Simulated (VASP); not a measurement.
Calculation: PBE GGA, VASP's PBE PAW potentials (set 64) (plane waves; VASP).

A VASP calculation is set up with these files.

KPOINTS:
```
Regular mesh
0
gamma
 1 1 1
0 0 0
```

**INCAR**
```
SYSTEM = Ga32As31
PREC = Normal
ENCUT = 400
EDIFF = 1E-5
NELM = 100
ALGO = Fast
LREAL = Auto
LASPH = .TRUE.
ISMEAR = 0
SIGMA = 0.05
GGA = PE
LMAXMIX = 4
LWAVE = .FALSE.
LCHARG = .FALSE.
NELMIN = 4
ISYM = 0
NELECT = 254.0
IBRION = 2
ISIF = 2
NSW = 60
EDIFFG = -0.03
```

### POSCAR
```
Ga32As31
1
   11.5222104216     0.0000000000     0.0000000000
    0.0000000000    11.5222104216    -0.0000000000
   -0.0000000000    -0.0000000000    11.5222104216
Ga As
32 31
Direct
  0.5000000000   0.0000000000   0.0000000000
  0.7500000000   0.2500000000   0.0000000000
  0.7500000000   0.0000000000   0.2500000000
  0.0000000000   0.0000000000   0.0000000000
  0.2500000000   0.2500000000   0.0000000000
  0.5000000000   0.5000000000   0.0000000000
  0.7500000000   0.7500000000   0.0000000000
  0.2500000000   0.0000000000   0.2500000000
  0.4978500000   0.2461890000   0.2537800000
  0.7504130000   0.5041350000   0.2535160000
  0.5000000000   0.0000000000   0.5000000000
  0.7539450000   0.2542710000   0.4982430000
  0.7500000000   0.0000000000   0.7500000000
  0.0000000000   0.5000000000   0.0000000000
  0.2500000000   0.7500000000   0.0000000000
  0.0000000000   0.2500000000   0.2500000000
  0.2500000000   0.5000000000   0.2500000000
  0.5000000000   0.7500000000   0.2500000000
  0.0000000000   0.0000000000   0.5000000000
  0.2500000000   0.2500000000   0.5000000000
  0.5010740000   0.5041450000   0.5014650000
  0.7500000000   0.7500000000   0.5000000000
  0.2500000000   0.0000000000   0.7500000000
  0.5000000000   0.2500000000   0.7500000000
  0.7500000000   0.5000000000   0.7500000000
  0.0000000000   0.7500000000   0.2500000000
  0.0000000000   0.5000000000   0.5000000000
  0.2500000000   0.7500000000   0.5000000000
  0.0000000000   0.2500000000   0.7500000000
  0.2500000000   0.5000000000   0.7500000000
  0.5000000000   0.7500000000   0.7500000000
  0.0000000000   0.7500000000   0.7500000000
  0.6250000000   0.1250000000   0.1250000000
  0.8750000000   0.3750000000   0.1250000000
  0.8750000000   0.1250000000   0.3750000000
  0.1250000000   0.1250000000   0.1250000000
  0.3750000000   0.3750000000   0.1250000000
  0.6250000000   0.6250000000   0.1250000000
  0.8750000000   0.8750000000   0.1250000000
  0.3750000000   0.1250000000   0.3750000000
  0.8750000000   0.6250000000   0.3750000000
  0.6250000000   0.1250000000   0.6250000000
  0.8750000000   0.3750000000   0.6250000000
  0.8750000000   0.1250000000   0.8750000000
  0.1250000000   0.6250000000   0.1250000000
  0.3750000000   0.8750000000   0.1250000000
  0.1250000000   0.3750000000   0.3750000000
  0.3750000000   0.6250000000   0.3750000000
  0.6250000000   0.8750000000   0.3750000000
  0.1250000000   0.1250000000   0.6250000000
  0.3750000000   0.3750000000   0.6250000000
  0.6250000000   0.6250000000   0.6250000000
  0.8750000000   0.8750000000   0.6250000000
  0.3750000000   0.1250000000   0.8750000000
  0.6250000000   0.3750000000   0.8750000000
  0.8750000000   0.6250000000   0.8750000000
  0.1250000000   0.8750000000   0.3750000000
  0.1250000000   0.6250000000   0.6250000000
  0.3750000000   0.8750000000   0.6250000000
  0.1250000000   0.3750000000   0.8750000000
  0.3750000000   0.6250000000   0.8750000000
  0.6250000000   0.8750000000   0.8750000000
  0.1250000000   0.8750000000   0.8750000000
```

POTCAR, in this order: Ga As (PBE.64 set). Program: vasp_gam.

Output of the run:

### OSZICAR
```
       N       E                     dE             d eps       ncg     rms          rms(c)
DAV:   1     0.154497952442E+04    0.15450E+04   -0.91802E+04   318   0.112E+03
DAV:   2    -0.508719982029E+02   -0.15959E+04   -0.15349E+04   412   0.202E+02
DAV:   3    -0.243767907678E+03   -0.19290E+03   -0.18690E+03   380   0.718E+01
DAV:   4    -0.250884134909E+03   -0.71162E+01   -0.70146E+01   380   0.144E+01
DAV:   5    -0.251049584125E+03   -0.16545E+00   -0.16412E+00   396   0.214E+00    0.210E+01
RMM:   6    -0.244989892315E+03    0.60597E+01   -0.87963E+00   318   0.406E+00    0.123E+01
RMM:   7    -0.244299967434E+03    0.68992E+00   -0.11690E+01   318   0.457E+00    0.294E+00
RMM:   8    -0.244166310805E+03    0.13366E+00   -0.15868E+00   318   0.225E+00    0.803E-01
RMM:   9    -0.244150544065E+03    0.15767E-01   -0.23093E-01   325   0.738E-01    0.376E-01
RMM:  10    -0.244148099616E+03    0.24444E-02   -0.26034E-02   330   0.292E-01    0.215E-01
RMM:  11    -0.244149545607E+03   -0.14460E-02   -0.19898E-02   321   0.223E-01    0.110E-01
RMM:  12    -0.244149199233E+03    0.34637E-03   -0.25712E-03   323   0.942E-02    0.355E-02
RMM:  13    -0.244149352200E+03   -0.15297E-03   -0.90054E-04   329   0.491E-02    0.211E-02
RMM:  14    -0.244149344424E+03    0.77757E-05   -0.13688E-04   310   0.190E-02    0.793E-03
RMM:  15    -0.244149340341E+03    0.40829E-05   -0.42208E-05   236   0.963E-03
   1 F= -.24414934E+03 E0= -.24411093E+03  d E =-.244149E+03
       N       E                     dE             d eps       ncg     rms          rms(c)
DAV:   1    -0.244246143028E+03   -0.96799E-01   -0.21581E+00   348   0.277E+00    0.580E-01
RMM:   2    -0.244259094229E+03   -0.12951E-01   -0.17167E-01   320   0.736E-01    0.189E-01
RMM:   3    -0.244261318629E+03   -0.22244E-02   -0.25263E-02   331   0.286E-01    0.107E-01
RMM:   4    -0.244261406808E+03   -0.88179E-04   -0.37028E-03   331   0.111E-01    0.416E-02
RMM:   5    -0.244261480399E+03   -0.73591E-04   -0.85821E-04   341   0.511E-02    0.187E-02
RMM:   6    -0.244261494994E+03   -0.14595E-04   -0.16860E-04   323   0.219E-02    0.889E-03
RMM:   7    -0.244261497784E+03   -0.27902E-05   -0.27384E-05   205   0.955E-03
   2 F= -.24426150E+03 E0= -.24422299E+03  d E =-.112157E+00
       N       E                     dE             d eps       ncg     rms          rms(c)
DAV:   1    -0.244273500039E+03   -0.12005E-01   -0.72256E-01   356   0.160E+00    0.335E-01
RMM:   2    -0.244277806535E+03   -0.43065E-02   -0.57553E-02   321   0.427E-01    0.108E-01
RMM:   3    -0.244278549507E+03   -0.74297E-03   -0.84364E-03   331   0.166E-01    0.595E-02
RMM:   4    -0.244278578680E+03   -0.29172E-04   -0.12418E-03   331   0.650E-02    0.226E-02
RMM:   5    -0.244278603734E+03   -0.25055E-04   -0.28453E-04   337   0.296E-02    0.107E-02
RMM:   6    -0.244278608282E+03   -0.45472E-05   -0.51346E-05   233   0.126E-02
   3 F= -.24427861E+03 E0= -.24424018E+03  d E =-.129268E+00
       N       E                     dE             d eps       ncg     rms          rms(c)
DAV:   1    -0.244290860329E+03   -0.12257E-01   -0.20460E-01   332   0.879E-01    0.192E-01
RMM:   2    -0.244291746089E+03   -0.88576E-03   -0.15813E-02   321   0.228E-01    0.642E-02
RMM:   3    -0.244291894040E+03   -0.14795E-03   -0.23827E-03   328   0.912E-02    0.346E-02
RMM:   4    -0.244291895779E+03   -0.17391E-05   -0.38222E-04   326   0.358E-02    0.122E-02
RMM:   5    -0.244291904369E+03   -0.85904E-05   -0.92650E-05   308   0.168E-02
   4 F= -.24429190E+03 E0= -.24425344E+03  d E =-.132961E-01
       N       E                     dE             d eps       ncg     rms          rms(c)
DAV:   1    -0.244294506159E+03   -0.26104E-02   -0.12643E-01   356   0.691E-01    0.151E-01
RMM:   2    -0.244295071994E+03   -0.56583E-03   -0.98868E-03   321   0.181E-01    0.507E-02
RMM:   3    -0.244295166680E+03   -0.94686E-04   -0.14922E-03   326   0.725E-02    0.277E-02
RMM:   4    -0.244295170187E+03   -0.35065E-05   -0.25813E-04   328   0.289E-02    0.993E-03
RMM:   5    -0.244295175664E+03   -0.54777E-05   -0.58382E-05   255   0.134E-02
   5 F= -.24429518E+03 E0= -.24425669E+03  d E =-.165674E-01
       N       E                     dE             d eps       ncg     rms          rms(c)
DAV:   1    -0.244297023646E+03   -0.18535E-02   -0.50911E-02   348   0.416E-01    0.827E-02
RMM:   2    -0.244297302813E+03   -0.27917E-03   -0.35044E-03   318   0.107E-01    0.255E-02
RMM:   3    -0.244297350936E+03   -0.48123E-04   -0.52518E-04   332   0.420E-02    0.158E-02
RMM:   4    -0.244297353573E+03   -0.26372E-05   -0.75599E-05   297   0.163E-02
   6 F= -.24429735E+03 E0= -.24425885E+03  d E =-.217791E-02
       N       E                     dE             d eps       ncg     rms          rms(c)
DAV:   1    -0.244297834237E+03   -0.48330E-03   -0.56841E-02   332   0.440E-01    0.874E-02
RMM:   2    -0.244298155167E+03   -0.32093E-03   -0.39781E-03   318   0.114E-01    0.275E-02
RMM:   3    -0.244298214499E+03   -0.59332E-04   -0.62470E-04   336   0.453E-02    0.176E-02
RMM:   4    -0.244298217395E+03   -0.28956E-05   -0.83638E-05   305   0.175E-02
   7 F= -.24429822E+03 E0= -.24425971E+03  d E =-.304173E-02
       N       E                     dE             d eps       ncg     rms          rms(c)
DAV:   1    -0.244300021000E+03   -0.18065E-02   -0.37458E-02   348   0.351E-01    0.631E-02
RMM:   2    -0.244300184676E+03   -0.16368E-03   -0.20021E-03   318   0.810E-02    0.234E-02
RMM:   3    -0.244300221226E+03   -0.36550E-04   -0.32859E-04   345   0.324E-02    0.152E-02
RMM:   4    -0.244300223590E+03   -0.23640E-05   -0.39543E-05   230   0.121E-02
   8 F= -.24430022E+03 E0= -.24426172E+03  d E =-.200620E-02
       N       E                     dE             d eps       ncg     rms          rms(c)
DAV:   1    -0.244301024079E+03   -0.80285E-03   -0.18775E-01   318   0.786E-01    0.141E-01
RMM:   2    -0.244301830257E+03   -0.80618E-03   -0.10011E-02   318   0.181E-01    0.519E-02
RMM:   3    -0.244302003283E+03   -0.17303E-03   -0.16290E-03   342   0.724E-02    0.335E-02
RMM:   4    -0.244302010571E+03   -0.72887E-05   -0.19667E-04   322   0.269E-02    0.116E-02
RMM:   5    -0.244302018371E+03   -0.77999E-05   -0.48216E-05   248   0.128E-02
   9 F= -.24430202E+03 E0= -.24426353E+03  d E =-.380098E-02
       N       E                     dE             d eps       ncg     rms          rms(c)
DAV:   1    -0.244303316092E+03   -0.13055E-02   -0.48364E-02   356   0.392E-01    0.573E-02
RMM:   2    -0.244303500072E+03   -0.18398E-03   -0.21865E-03   318   0.840E-02    0.235E-02
RMM:   3    -0.244303538964E+03   -0.38891E-04   -0.36004E-04   335   0.338E-02    0.156E-02
RMM:   4    -0.244303544896E+03   -0.59318E-05   -0.49876E-05   251   0.131E-02
  10 F= -.24430354E+03 E0= -.24426504E+03  d E =-.152652E-02
       N       E                     dE             d eps       ncg     rms          rms(c)
DAV:   1    -0.244304068534E+03   -0.52957E-03   -0.96147E-02   332   0.553E-01    0.799E-02
RMM:   2    -0.244304434473E+03   -0.36594E-03   -0.43552E-03   318   0.119E-01    0.335E-02
RMM:   3    -0.244304512908E+03   -0.78435E-04   -0.73037E-04   337   0.479E-02    0.224E-02
RMM:   4    -0.244304524124E+03   -0.11217E-04   -0.10120E-04   302   0.186E-02    0.751E-03
RMM:   5    -0.244304527626E+03   -0.35018E-05   -0.21539E-05   210   0.848E-03
  11 F= -.24430453E+03 E0= -.24426602E+03  d E =-.250925E-02
```

File OUTCAR:
```
------------------------ aborting loop because EDIFF is reached ----------------------------------------
  FORCE on cell =-STRESS in cart. coord.  units (eV):
  Direction    XX          YY          ZZ          XY          YZ          ZX
  --------------------------------------------------------------------------------------
  Total       42.5131350     42.5024949     42.6129720      0.2299239      0.4020461     -0.1095780
  in kB       44.5272945     44.5161503     44.6318615      0.2408171      0.4210940     -0.1147695
  external PRESSURE =      44.5584354 kB  Pullay stress =       0.0000000 kB
  volume of cell :     1529.70
      direct lattice vectors                 reciprocal lattice vectors
    11.522210422  0.000000000  0.000000000     0.086788903  0.000000000  0.000000000
     0.000000000 11.522210422  0.000000000     0.000000000  0.086788903  0.000000000
     0.000000000  0.000000000 11.522210422     0.000000000  0.000000000  0.086788903
  FREE ENERGIE OF THE ION-ELECTRON SYSTEM (eV)
  ---------------------------------------------------
  free  energy   TOTEN  =      -244.3045276262 eV

  energy  without entropy=     -244.2275033459  energy(sigma->0) =     -244.26601549

 reached required accuracy - stopping structural energy minimisation
```
(Selected blocks of OUTCAR.)

File CONTCAR:
```
Ga32As31
   1.00000000000000
    11.5222104216000005    0.0000000000000000    0.0000000000000000
     0.0000000000000000   11.5222104216000005    0.0000000000000000
     0.0000000000000000    0.0000000000000000   11.5222104216000005
  Ga              As
    32    31
Direct
     0.4981897992810280    0.0009378628159356    0.0005302779263343
     0.7491821337324484    0.2510237899424851    0.9992146507446423
     0.7496932882738538    0.9989062549255595    0.2508074870552860
     0.0005398443030136    0.9994740576188497    0.9992426705750608
     0.2510709582049915    0.2481159463770608    0.0004945185582104
     0.5009858920560982    0.4992685568663130    0.9992045273847585
     0.7519765643275850    0.7493776321176284    0.0008327875813600
     0.2508239861237827    0.0011150573385455    0.2483458258216590
     0.4958950648874795    0.2458271947435619    0.2460133590171438
     0.7534906803291815    0.5032780088406171    0.2469225275185402
     0.5009903436629500    0.9987768517465703    0.5000174289698576
     0.7524383369746795    0.2481440949843213    0.5018791265644286
     0.7518425503444067    0.0015185208827375    0.7494001236087614
     0.9993198801696045    0.5019465752584642    0.0010336813964689
     0.2493021619139044    0.7504735956961092    0.9993439011899823
     0.0012876555870838    0.2504645070897775    0.2504866368145259
     0.2487318360114592    0.4992926231132974    0.2507397155746141
     0.5006213655018370    0.7515263108786704    0.2504090093966524
     0.9992791080142763    0.0012112653568311    0.5018916105947014
     0.2486649834252707    0.2507703218468629    0.4996737911322097
     0.4956786923434618    0.5042433866898204    0.5044002558440726
     0.7498992770144943    0.7515417585797152    0.4998609473264325
     0.2495079673434182    0.9994462075128396    0.7507605970616771
     0.5010310502048545    0.2505937762910589    0.7511014295255407
     0.7498903217289243    0.4994244573781366    0.7511620656689140
     0.9993187354528356    0.7490663998931296    0.2479271953426189
     0.0014064723792835    0.4996679402114127    0.4999698848936799
     0.2511006493299980    0.7496543923426998    0.5020040642019680
     0.9990566794804169    0.2479592738089828    0.7496161970794388
     0.2509884796977294    0.5019985166048182    0.7497689877663649
     0.4980522982149256    0.7492070332817599    0.7497883345177900
     0.0005805602606689    0.7507134925630269    0.7506484664530213
     0.6263909567066316    0.1253161232460615    0.1254627566915655
     0.8747272191778416    0.3737337398221212    0.1255970052288401
     0.8747501688653753    0.1255243804524433    0.3734296325414454
     0.1248870804615164    0.1251145096906147    0.1247485478081640
     0.3754341676156302    0.3764589363474657    0.1255049871210425
     0.6236612758529625    0.6247779958154851    0.1255736837483009
     0.8751030999540060    0.8753057709350824    0.1249918268332237
     0.3754154339088185    0.1253124113284189    0.3769711319522724
     0.8749508620340229    0.6248556602273809    0.3766646233211534
     0.6239224470805733    0.1258768383198251    0.6243726570177746
     0.8748745666795966    0.3763343528396955    0.6246581207098184
     0.8748283646781216    0.1252639769134694    0.8756315148369657
     0.1253161154767878    0.6249373576116140    0.1249759953233454
     0.3748623178045262    0.8749692199468038    0.1248450865363338
     0.1248469904497237    0.3750392569187515    0.3751042908163044
     0.3753276080843430    0.6248684556835777    0.3733241370161353
     0.6251549693941109    0.8749708457470566    0.3751492287093009
     0.1252220665956499    0.1251353919560318    0.6252873485473718
     0.3752809657897014    0.3735034947312660    0.6249757047487927
     0.6264506738764573    0.6248962216650691    0.6249346917292891
     0.8751079232530582    0.8753558791781185    0.6253840032916567
     0.3752436126943877    0.1251583835904948    0.8745454335087941
     0.6251324564716846    0.3752560582313723    0.8749995610684757
     0.8751047372179798    0.6250464825568668    0.8748892983047197
     0.1249006627089146    0.8750812172756502    0.3749342295368861
     0.1251350835000940    0.6252385194341203    0.6252581739530536
     0.3752263357536663    0.8752757656311287    0.6254090856732079
     0.1249874948905863    0.3750138389042162    0.8751508024078996
     0.3750873237447601    0.6248780963600038    0.8757050554750671
     0.6251089279964755    0.8752201781575453    0.8749956406302453
     0.1250024747060572    0.8750549768846526    0.8750376618058401
```

The cell is charged, with a uniform compensating background. The energy has no correction for the interaction between periodic images, and the pressure depends on the arbitrary zero of the potential, so it isn't a physical pressure of the defect cell. The supercell is sampled at Γ alone, which is coarse: total energies, pressure and levels can be off, energies of defects by several tenths of an eV.

The cell is a supercell with a defect, built from GaAs (zinc blende): vac_As, charge -3. The run is not spin-polarised, so no state with unpaired spins was tried. The smearing spreads the last two electrons over three nearly degenerate levels. A single filled level lies about 0.5 eV below these, most likely the host's conduction-band edge, so two of the added electrons probably sit in the host's band and the vacancy itself isn't truly in the charge state -3. The atoms around the vacancy stay close to their symmetric arrangement. A distorted or spin-polarised state may lie lower.
